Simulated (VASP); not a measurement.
```
CELL_PARAMETERS angstrom
      3.13567     0.00000     0.00000
     -1.56783     2.71557     0.00000
      0.00000     0.00000     5.32212
ATOMIC_POSITIONS crystal
  Cu 0.00000 0.00000 0.00000
  Cu 0.00000 0.00000 0.50000
  F  0.33333 0.66667 0.25000
  F  0.66667 0.33333 0.75000
```

Calculation: PBEsol GGA, VASP's PBE PAW potentials (set 64) (plane waves; VASP). Run with 620 eV cut-off, 11×11×6 Γ-centred mesh, first-order Methfessel-Paxton smearing of 0.10 eV, potentials Cu F.

Energy and stress use the plane-wave basis of the starting cell.

Task: The ions, cell shape and volume at an external pressure of 5.0 GPa are relaxed. Give the cell that the relaxation ends in.

Result: 
```
CELL_PARAMETERS angstrom
      2.67210     0.00000     0.00000
     -1.33605     2.31411     0.00000
      0.00000     0.00000     6.42437
ATOMIC_POSITIONS crystal
  Cu 0.00000 0.00000 0.00000
  Cu 0.00000 0.00000 0.50000
  F  0.33333 0.66667 0.25000
  F  0.66667 0.33333 0.75000
```
Space group P6_3/mmc (194), at a tolerance of 0.03 Å.

Task: How do energy and volume change from the first to the last step?

Result: The energy (σ→0) changes by -36.0 meV/atom and the volume by -12.3 %, in 12 ionic steps.

The structure was generated: CuF was put into the NiAs type type (P6_3/mmc), which need not be its known phase. This run relaxes it under an external pressure of 5 GPa. Symmetry was kept, so distortions that lower it aren't found.
